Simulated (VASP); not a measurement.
# ZrAs (P1) in VASP: single point with r2SCAN

Aim: the single point of ZrAs with r2SCAN.

Everything below comes from runs of VASP 6.6.1. Logs are shortened: lines on timing, memory, paths and dates and some standing lists are left out, and cuts for length are marked.

## Step 1: The cell of the first run

The typed cell holds 8 atoms: a = 3.981 Å, b = 3.985 Å, c = 13.302 Å, α = 90.88°, β = 89.44°, γ = 57.80°.

## Step 2: Single point, r2SCAN

File POSCAR:

```
ZrAs
1.0
    1.9226181900      3.4856519200      0.0198881900
   -1.9270041700      3.4881840100     -0.0306846100
    0.1710624000     -0.0210821500     13.3006310100
Zr As
4 4
Direct
    0.3376200000      0.3353140000      0.1166190000
    0.6582650000      0.6652520000      0.6149320000
    0.3503480000      0.3097470000      0.3863460000
    0.6590180000      0.6645600000      0.8824820000
    0.9924020000      0.0062330000      0.9992550000
    0.9874470000      0.0029090000      0.4949770000
    0.6677480000      0.6721720000      0.2477240000
    0.3357840000      0.3427180000      0.7525140000
```

File INCAR.step1:

```
  PREC = Accurate
  ENCUT = 520
  ISMEAR = 1
  SIGMA = 0.0433
  LREAL = F
  LASPH = T
  NELM = 100
  NBANDS = 44
  GGA = PE
  ALGO = Normal
  EDIFF = 1E-4
  LWAVE = T
  LCHARG = F
```

File INCAR.step2:

```
  PREC = Accurate
  ENCUT = 520
  EDIFF = 1E-7
  ISMEAR = 1
  SIGMA = 0.0433
  LREAL = F
  LASPH = T
  NELM = 100
  ALGO = Normal
  ISIF = 2
  LWAVE = F
  LCHARG = F
  METAGGA = R2SCAN
  LMIXTAU = T
  NBANDS = 44
  ISTART = 1
```

File KPOINTS:

```
Automatic mesh
0
Gamma
  5 5 2
  0.5 0 0
```

Potentials or basis: VASP PAW PBE potentials, release 64 (Zr_sv, As).

The run is started by

```console
cat potpaw_PBE.64/Zr_sv/POTCAR potpaw_PBE.64/As/POTCAR > POTCAR
cp INCAR.step1 INCAR
mpirun -np 1 vasp_std > vasp.out
cp INCAR.step2 INCAR
mpirun -np 1 vasp_std > vasp.out
```

OUTCAR:

```text
PREC = Accurate
   ENCUT = 520
   EDIFF = 1E-7
   ISMEAR = 1
   LREAL = F
   LASPH = T
   NELM = 100
   ISIF = 2
   METAGGA = R2SCAN
   ISTART = 1

 ion  position               nearest neighbor table
   1  0.338  0.335  0.117-   5 2.68   5 2.78   5 2.82   7 2.82   7 2.87   7 2.90   3 3.59   4 3.81
                             4 3.86
   2  0.658  0.665  0.615-   6 2.72   6 2.79   6 2.82   8 2.90   8 2.90   8 2.96   4 3.56   3 3.78
                             3 3.79   3 3.81
   3  0.350  0.310  0.386-   6 2.61   6 2.72   6 2.75   7 2.80   7 2.98   7 3.01   1 3.59   2 3.78
                             2 3.79   2 3.81
   4  0.659  0.665  0.882-   5 2.70   5 2.74   5 2.82   8 2.83   8 2.84   8 2.90   2 3.56   1 3.81
                             1 3.86
   5  0.992  0.006  0.999-   1 2.68   4 2.70   4 2.74   1 2.78   4 2.82   1 2.82
   6  0.987  0.003  0.495-   3 2.61   2 2.72   3 2.72   3 2.75   2 2.79   2 2.82
   7  0.668  0.672  0.248-   3 2.80   1 2.82   1 2.87   1 2.90   3 2.98   3 3.01
   8  0.336  0.343  0.753-   4 2.83   4 2.84   2 2.90   4 2.90   2 2.90   2 2.96

  LATTYP: Found a triclinic cell.
 ALAT       =     3.8499553678
 B/A-ratio  =     1.7532404445
 C/A-ratio  =     4.0440176064
 COS(alpha) =     0.0002227999
 COS(beta)  =     0.2689024258
 COS(gamma) =     0.8562337605

  Lattice vectors:

 A1 = (  -3.8496223600,   0.0025320900,  -0.0505728000)
 A2 = (  -5.7766265300,   3.4907161000,  -0.0812574100)
 A3 = (  -4.0162987800,  -6.9502216900, -13.3404073900)

Analysis of symmetry for initial positions (statically):
=====================================================================
 Subroutine PRICEL returns:
 Original cell was already a primitive cell.

 Routine SETGRP: Setting up the symmetry group for a
 triclinic supercell.

 Subroutine GETGRP returns: Found  1 space group operations
 (whereof  1 operations were pure point group operations)
 out of a pool of  2 trial point group operations.

The static configuration has the point symmetry C_1 .

Analysis of symmetry for dynamics (positions and initial velocities):
=====================================================================
 Subroutine PRICEL returns:
 Original cell was already a primitive cell.

 Routine SETGRP: Setting up the symmetry group for a
 triclinic supercell.

 Subroutine GETGRP returns: Found  1 space group operations
 (whereof  1 operations were pure point group operations)
 out of a pool of  2 trial point group operations.

The dynamic configuration has the point symmetry C_1 .

 Subroutine INISYM returns: Found  1 space group operations
 (whereof  1 operations are pure point group operations),
 and found     1 'primitive' translations

----------------------------------------------------------------------------------------

                                     Primitive cell

  volume of cell :     178.5079

  direct lattice vectors                    reciprocal lattice vectors
     1.922618190  3.485651920  0.019888190     0.259901084  0.143551741 -0.003115110
    -1.927004170  3.488184010 -0.030684610    -0.259718391  0.143235288  0.003567331
     0.171062400 -0.021082150 13.300631010    -0.000987797  0.000115794  0.075197291

  length of vectors
     3.980782028  3.985186859 13.301747707     0.296926556  0.296618806  0.075203867

  position of ions in fractional coordinates (direct lattice)
     0.337620000  0.335314000  0.116619000
     0.658265000  0.665252000  0.614932000
     0.350348000  0.309747000  0.386346000
     0.659018000  0.664560000  0.882482000
     0.992402000  0.006233000  0.999255000
     0.987447000  0.002909000  0.494977000
     0.667748000  0.672172000  0.247724000
     0.335784000  0.342718000  0.752514000

  ion indices of the primitive-cell ions
   primitive index   ion index
                 1           1
                 2           2
                 3           3
                 4           4
                 5           5
                 6           6
                 7           7
                 8           8

----------------------------------------------------------------------------------------

 KPOINTS: Automatic mesh

Automatic generation of k-mesh.
 Grid dimensions read from file:
 generate k-points for:    5    5    2

 Generating k-lattice:

  Cartesian coordinates                     Fractional coordinates (reciprocal lattice)
     0.051980217  0.028710348 -0.000623022     0.200000000 -0.000000000  0.000000000
    -0.051943678  0.028647058  0.000713466    -0.000000000  0.200000000  0.000000000
    -0.000493898  0.000057897  0.037598645     0.000000000 -0.000000000  0.500000000

  Length of vectors
     0.059385311  0.059323761  0.037601934

  Shift w.r.t. Gamma in fractional coordinates (k-lattice)
     0.500000000  0.000000000  0.000000000

 Subroutine IBZKPT returns following result:
 ===========================================

 Found     26 irreducible k-points:

 Following reciprocal coordinates:
            Coordinates               Weight
  0.100000 -0.000000  0.000000      2.000000
  0.300000 -0.000000  0.000000      2.000000
  0.500000 -0.000000  0.000000      1.000000
  0.100000  0.200000  0.000000      2.000000
  0.300000  0.200000  0.000000      2.000000
  0.500000  0.200000 -0.000000      2.000000
[... 16 lines left out ...]
  0.300000  0.400000  0.500000      2.000000
  0.500000  0.400000  0.500000      2.000000
 [... further k-points ...]
   k-points           NKPTS =     26   k-points in BZ     NKDIM =     26   number of bands    NBANDS=     44
   number of dos      NEDOS =    301   number of ions     NIONS =      8
   total plane-waves  NPLWV =  90000
   dimension x,y,z NGX =    30 NGY =   30 NGZ =  100
   dimension x,y,z NGXF=    60 NGYF=   60 NGZF=  200
   ions per type =               4   4
   NGX,Y,Z   is equivalent  to a cutoff of  12.53, 12.51, 12.50 a.u.
   NGXF,Y,Z  is equivalent  to a cutoff of  25.06, 25.03, 25.00 a.u.
 SYSTEM =  unknown system
   PREC   = accura    normal or accurate (medium, high low for compatibility)
   ISTART =      1    job   : 0-new  1-cont  2-samecut
   ICHARG =      0    charge: 1-file 2-atom 10-const
   ISPIN  =      1    spin polarized calculation?
   LNONCOLLINEAR =      F non collinear calculations
   LSORBIT =      F    spin-orbit coupling
   LASPH  =      T    aspherical Exc in radial PAW
   ENCUT  =  520.0 eV  38.22 Ry    6.18 a.u.   7.40  7.41 24.73*2*pi/ulx,y,z
   NELM   =    100;   NELMIN=  2; NELMDL=  0     # of ELM steps
   EDIFF  = 0.1E-06   stopping-criterion for ELM
   LREAL  =      F    real-space projection
   EDIFFG = 0.1E-05   stopping-criterion for IOM
   NSW    =      0    number of steps for IOM
   IBRION =     -1    ionic relax: 0-MD 1-quasi-New 2-CG
   NFREE  =      0    steps in history (QN), initial steepest desc. (CG)
   ISIF   =      2    stress and relaxation
   ISYM   =      2    0-nonsym 1-usesym 2-fastsym
   POTIM  = 0.5000    time-step for ionic-motion
   TEBEG  =    0.0;   TEEND  =   0.0 temperature during run
   PSTRESS=    0.0 pullay stress
   NELECT =      68.0000    total number of electrons
   NUPDOWN=      -1.0000    fix difference up-down
   EMIN   =  10.00;   EMAX   =-10.00  energy-range for DOS
   EFERMI =   0.00;   METHOD = LEGACY
   ISMEAR =     1;   SIGMA  =   0.04  broadening in eV -4-tet -1-fermi 0-gaus
   EFERMI_NEDOS =   21; number of points for ismear=-14 and -15
   IALGO  =     38    algorithm
   IMIX   =      4    mixing-type and parameters
     AMIX     =   0.40;   BMIX     =  1.00
     AMIX_MAG =   1.60;   BMIX_MAG =  1.00
  volume/ion in A,a.u.               =      22.31       150.58
  Fermi-wavevector in a.u.,A,eV,Ry     =   1.186748  2.242629 19.162060  1.408372
  Thomas-Fermi vector in A             =   2.322914
   LORBIT       =      0    0 simple, 1 ext, 2 COOP (PROOUT), +10 PAW based schemes
   METAGGA = R2SCAN    functional components
   LHFCALC =     F    Hartree Fock is set to
   AEXX    =    0.0000 exact exchange contribution
   IVDW    =     0    specifies the selected vdW correction
   LEPSILON=     F    determine dielectric tensor
   LRPA    =     F    only Hartree local field effects (RPA)
 non-spin polarized calculation
 Methfessel and Paxton  Order N= 1 SIGMA  =   0.04
  energy-cutoff  :      520.00
  volume of cell :      178.51
 maximum number of plane-waves:      4823
 NGX is ok and might be reduce to    30
   NGX = 15   NGY = 15   NGZ = 49

 number of electron      67.9999999 magnetization

 Free energy of the ion-electron system (eV)
  ---------------------------------------------------
  ext. energy  EPLUGINS =         0.00000000
  ---------------------------------------------------
  free energy    TOTEN  =      -159.91636964 eV

  energy without entropy =     -159.91662020  energy(sigma->0) =     -159.91645316

 E-fermi :   7.5950     XC(G=0): -11.1394

 val. band max:        7.5761064374   @ k =   0.1000  -0.0000   0.5000
 cond. band min:       7.6151927015   @ k =  -0.1000   0.2000   0.0000
 fundamental gap:      0.0390862640
 Fermi energy:         7.5950172521

 k-point     1 :       0.1000   -0.0000    0.0000
  band No.  band energies     occupation
      1     -44.0878      2.00000
      2     -44.0467      2.00000
      3     -44.0380      2.00000
      4     -44.0163      2.00000
      5     -21.4749      2.00000
      6     -21.3883      2.00000
[... 36 lines left out ...]
     43       8.9900      0.00000
     44       9.3347      0.00000

 k-point     2 :       0.3000   -0.0000    0.0000
  band No.  band energies     occupation
      1     -44.0831      2.00000
      2     -44.0412      2.00000
      3     -44.0341      2.00000
      4     -44.0116      2.00000
      5     -21.4688      2.00000
      6     -21.4426      2.00000
[... 36 lines left out ...]
     43       9.6917      0.00000
     44       9.9226      0.00000

 k-point     3 :       0.5000   -0.0000    0.0000
  band No.  band energies     occupation
      1     -44.0802      2.00000
      2     -44.0377      2.00000
      3     -44.0317      2.00000
      4     -44.0087      2.00000
      5     -21.5065      2.00000
      6     -21.4790      2.00000
[... 976 lines left out ...]
     43      10.0091      0.00000
     44      10.0774      0.00000

 k-point    24 :       0.5000    0.4000    0.5000
  band No.  band energies     occupation
      1     -44.0819      2.00000
      2     -44.0393      2.00000
      3     -44.0338      2.00000
      4     -44.0106      2.00000
      5     -21.4882      2.00000
      6     -21.4683      2.00000
[... 36 lines left out ...]
     43       9.9084      0.00000
     44       9.9542      0.00000

 [... further k-points ...]
[... 5 lines left out ...]
  --------------------------------------------------------------------------------------
  -------------------------------------------------------------------------------------
  Total       -6.4767946    -11.5318474    -10.4646428     -0.0280243      0.3318920     -2.1936601
  in kB      -58.1317261   -103.5027728    -93.9242000     -0.2515288      2.9788589    -19.6889448
  external PRESSURE =     -85.1862330 kB  Pullay stress =       0.0000000 kB

 VOLUME and BASIS-vectors are now :
 -----------------------------------------------------------------------------
  energy-cutoff  :      520.00
  volume of cell :      178.51
      direct lattice vectors                 reciprocal lattice vectors
     1.922618190  3.485651920  0.019888190     0.259901084  0.143551741 -0.003115110
    -1.927004170  3.488184010 -0.030684610    -0.259718391  0.143235288  0.003567331
     0.171062400 -0.021082150 13.300631010    -0.000987797  0.000115794  0.075197291

 POSITION                                       TOTAL-FORCE (eV/Angst)
 -----------------------------------------------------------------------------------
      0.02291      2.34400      1.54753        -0.171457     -0.133489     -0.040036
      0.08884      4.60204      8.17166        -0.128930      0.230566      0.053128
      0.14279      2.29350      5.13611        -0.738365     -0.130239     -0.644752
      0.13739      4.59661     11.73028        -0.035471      0.291915      0.096248
      2.06693      3.45984     13.31027         0.226254      0.035976      0.044598
      1.97755      3.44161      6.60306         0.692082      0.195966      0.769205
      0.03092      4.66697      3.28754         0.131326     -0.250293      0.140180
      0.11389      2.35002     10.00507         0.024561     -0.240401     -0.418573
 -----------------------------------------------------------------------------------
    total drift:                               -0.000080     -0.000010      0.000053

  FREE ENERGIE OF THE ION-ELECTRON SYSTEM (eV)
  ---------------------------------------------------
  free  energy   TOTEN  =      -159.9163696409 eV

  energy  without entropy=     -159.9166201974  energy(sigma->0) =     -159.91645316
```

Run time: 13 min. Hardware: 1 thread of Intel Xeon 6975P-C (Granite Rapids), shared host; peak memory 0.39 GiB.

Results:

```yaml
Free_energy: -159.9164 eV
Pressure: -8.5 GPa
Largest_force: 1.053 eV/Å
Band_gap_on_the_k_mesh: zero (bands 34 and 35 overlap by 0.38 eV)
```

Forces in eV/Å, atoms in the order of the input:
```
Zr  -0.171 -0.133 -0.040
Zr  -0.129  0.231  0.053
Zr  -0.738 -0.130 -0.645
Zr  -0.035  0.292  0.096
As   0.226  0.036  0.045
As   0.692  0.196  0.769
As   0.131 -0.250  0.140
As   0.025 -0.240 -0.419
```

Levels at points of the mesh, in eV from the Fermi level:
| k point | band 30 | band 31 | band 32 | band 33 | band 34 | band 35 | band 36 | band 37 | band 38 | band 39 |
| --- | --- | --- | --- | --- | --- | --- | --- | --- | --- | --- |
| (0.50, 0.00, 0.00) | -2.76 | -2.54 | -2.03 | -1.72 | -0.95 | 0.27 | 1.23 | 1.67 | 1.72 | 1.87 |
| (0.50, 0.00, 0.50) | -2.91 | -2.22 | -2.18 | -1.47 | -1.42 | 0.82 | 1.05 | 1.63 | 1.71 | 1.82 |

Caveat: the k points lie up to 0.37 Å⁻¹ apart; the PAW data sets were made with another functional, which shifts forces and pressure a little.
